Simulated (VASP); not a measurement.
Calculation: PBE GGA, VASP's PBE PAW potentials (set 64) (plane waves; VASP).

The input files of a VASP run:

### KPOINTS
```
Automatic mesh
0
Gamma
6 6 6
0 0 0
```

File POSCAR:
```
K2S
1
    0.0000000000     3.1350089374     3.1350089374
    3.1350089374     0.0000000000     3.1350089374
    3.1350089374     3.1350089374     0.0000000000
K S
2 1
Direct
  0.2500000000   0.2500000000   0.2500000000
  0.7500000000   0.7500000000   0.7500000000
  0.0000000000   0.0000000000   0.0000000000
```

**INCAR**
```
EDIFF = 1E-7   ! SCF stop (eV)
LREAL = .FALSE.
GGA = PE   ! PBE
LASPH = .TRUE.   ! aspherical one-centre terms
NELM = 100
NSW = 40
LCHARG = .FALSE.
EDIFFG = -0.01   ! ionic stop
PREC = Accurate
ENCUT = 480
SYSTEM = K2S
ALGO = Normal
LWAVE = .FALSE.
IBRION = 2
SIGMA = 0.05
ISIF = 3   ! ions, shape and volume
PSTRESS = 300
ISMEAR = 0
```

POTCAR, in this order: K_sv S (PBE.64 set). Program: vasp_std.

Output of the run:

File OUTCAR:
```
 ion  position               nearest neighbor table
   1  0.250  0.250  0.250-   3 2.71   3 2.71   3 2.71   3 2.71   2 3.14   2 3.14   2 3.14   2 3.14
                             2 3.14   2 3.14
   2  0.750  0.750  0.750-   3 2.71   3 2.71   3 2.71   3 2.71   1 3.14   1 3.14   1 3.14   1 3.14
                             1 3.14   1 3.14
   3  0.000  0.000  0.000-   2 2.71   2 2.71   2 2.71   1 2.71   1 2.71   1 2.71   2 2.71   1 2.71
  LATTYP: Found a face centered cubic cell.
 ALAT       =     6.2700178748
 Subroutine PRICEL returns:
 Original cell was already a primitive cell.
 Subroutine GETGRP returns: Found 48 space group operations
The static configuration has the point symmetry O_h .
The dynamic configuration has the point symmetry O_h .
 Subroutine INISYM returns: Found 48 space group operations
 Subroutine IBZKPT returns following result:
 Found     16 irreducible k-points:

 Following reciprocal coordinates:
            Coordinates               Weight
  0.000000  0.000000  0.000000      1.000000
  0.166667  0.000000  0.000000      8.000000
  0.333333  0.000000  0.000000      8.000000
  0.500000  0.000000  0.000000      4.000000
  0.166667  0.166667  0.000000      6.000000
  0.333333  0.166667  0.000000     24.000000
  0.500000  0.166667  0.000000     24.000000
 -0.333333  0.166667  0.000000     24.000000
 -0.166667  0.166667  0.000000     12.000000
  0.333333  0.333333  0.000000      6.000000
  0.500000  0.333333  0.000000     24.000000
 -0.333333  0.333333  0.000000     12.000000
  0.500000  0.500000  0.000000      3.000000
  0.500000  0.333333  0.166667     24.000000
 -0.333333  0.333333  0.166667     24.000000
 -0.333333  0.500000  0.166667     12.000000
   k-points           NKPTS =     16   k-points in BZ     NKDIM =     16   number of bands    NBANDS=     16
   number of dos      NEDOS =    301   number of ions     NIONS =      3
   total plane-waves  NPLWV =  32768
   dimension x,y,z NGX =    32 NGY =   32 NGZ =   32
   dimension x,y,z NGXF=    64 NGYF=   64 NGZF=   64
   ions per type =               2   1
   PREC   = accura    normal or accurate (medium, high low for compatibility)
   ISTART =      0    job   : 0-new  1-cont  2-samecut
   ICHARG =      2    charge: 1-file 2-atom 10-const
   ISPIN  =      1    spin polarized calculation?
   LNONCOLLINEAR =      F non collinear calculations
   LSORBIT =      F    spin-orbit coupling
   INIWAV =      1    electr: 0-lowe 1-rand  2-diag
   ENCUT  =  480.0 eV  35.28 Ry    5.94 a.u.   7.92  7.92  7.92*2*pi/ulx,y,z
   NELM   =    100;   NELMIN=  2; NELMDL= -5     # of ELM steps
   EDIFF  = 0.1E-06   stopping-criterion for ELM
   LREAL  =      F    real-space projection
   NLSPLINE    = F    spline interpolate recip. space projectors
   LMAXMIX     =    2 max onsite mixed and CHGCAR
   VOSKOWN=      0    Vosko Wilk Nusair interpolation
   EDIFFG = -.1E-01   stopping-criterion for IOM
   NSW    =     40    number of steps for IOM
   NBLOCK =      1;   KBLOCK =     40    inner block; outer block
   IBRION =      2    ionic relax: 0-MD 1-quasi-New 2-CG
   NFREE  =      1    steps in history (QN), initial steepest desc. (CG)
   ISIF   =      3    stress and relaxation
   ISYM   =      2    0-nonsym 1-usesym 2-fastsym
   TEIN   =    0.0    initial temperature
   TEBEG  =    0.0;   TEEND  =   0.0 temperature during run
   SMASS  =  -3.00    Nose mass-parameter (am)
   PSTRESS=  300.0 pullay stress
   NELECT =      24.0000    total number of electrons
   EFERMI =   0.00;   METHOD = LEGACY
   ISMEAR =     0;   SIGMA  =   0.05  broadening in eV -4-tet -1-fermi 0-gaus
   IALGO  =     38    algorithm
   LDIAG  =      T    sub-space diagonalisation (order eigenvalues)
   IMIX   =      4    mixing-type and parameters
     AMIX     =   0.40;   BMIX     =  1.00
     AMIX_MAG =   1.60;   BMIX_MAG =  1.00
     AMIN     =   0.10
...
```

### OSZICAR
```
       N       E                     dE             d eps       ncg     rms          rms(c)
DAV:   1     0.164347163995E+03    0.16435E+03   -0.11516E+04   512   0.130E+03
DAV:   2     0.262688415561E+01   -0.16172E+03   -0.15948E+03   608   0.355E+02
DAV:   3    -0.829768001536E+01   -0.10925E+02   -0.10908E+02   968   0.743E+01
DAV:   4    -0.848969231857E+01   -0.19201E+00   -0.19199E+00   720   0.944E+00
DAV:   5    -0.849545238928E+01   -0.57601E-02   -0.57600E-02   872   0.113E+00    0.121E+01
DAV:   6    -0.698712010446E+01    0.15083E+01   -0.40090E+00   576   0.111E+01    0.102E+01
DAV:   7    -0.689230426262E+01    0.94816E-01   -0.15866E+00   664   0.580E+00    0.674E+00
DAV:   8    -0.692885463624E+01   -0.36550E-01   -0.46343E-01   608   0.446E+00    0.241E+00
DAV:   9    -0.690517941238E+01    0.23675E-01   -0.15670E-01   632   0.224E+00    0.502E-01
DAV:  10    -0.690839938196E+01   -0.32200E-02   -0.10047E-02   592   0.641E-01    0.553E-01
DAV:  11    -0.690807708205E+01    0.32230E-03   -0.23998E-03   760   0.327E-01    0.705E-02
DAV:  12    -0.690807254303E+01    0.45390E-05   -0.20798E-04   688   0.102E-01    0.182E-02
DAV:  13    -0.690808354104E+01   -0.10998E-04   -0.20099E-05   672   0.288E-02    0.176E-02
DAV:  14    -0.690808387720E+01   -0.33616E-06   -0.19199E-06   696   0.139E-02    0.439E-03
DAV:  15    -0.690808492944E+01   -0.10522E-05   -0.26069E-06   640   0.775E-03    0.428E-03
DAV:  16    -0.690808496338E+01   -0.33938E-07   -0.15425E-08   584   0.920E-04
   1 F= 0.46306186E+01 E0= 0.46306186E+01  d E =0.463062E+01
```

OUTCAR:
```
------------------------ aborting loop because EDIFF is reached ----------------------------------------
  FORCE on cell =-STRESS in cart. coord.  units (eV):
  Direction    XX          YY          ZZ          XY          YZ          ZX
  --------------------------------------------------------------------------------------
  Total       11.5430472     11.5430472     11.5430472      0.0000000     -0.0000000      0.0000000
  in kB      300.1129312    300.1129312    300.1129312      0.0000000     -0.0000000      0.0000000
  external PRESSURE =       0.1129312 kB  Pullay stress =     300.0000000 kB
  volume of cell :       61.62
      direct lattice vectors                 reciprocal lattice vectors
     0.000000000  3.135008937  3.135008937    -0.159489178  0.159489178  0.159489178
     3.135008937  0.000000000  3.135008937     0.159489178 -0.159489178  0.159489178
     3.135008937  3.135008937  0.000000000     0.159489178  0.159489178 -0.159489178
  FREE ENERGIE OF THE ION-ELECTRON SYSTEM (eV)
  ---------------------------------------------------
  free  energy   TOTEN  =        -6.9080849634 eV

  energy  without entropy=       -6.9080849634  energy(sigma->0) =       -6.90808496
  enthalpy is  TOTEN    =         4.6306186427 eV   P V=       11.5387036061

 reached required accuracy - stopping structural energy minimisation
```
(Selected blocks of OUTCAR.)

The compound is K2S in the antifluorite structure. It was relaxed first under an external pressure of 30 GPa.
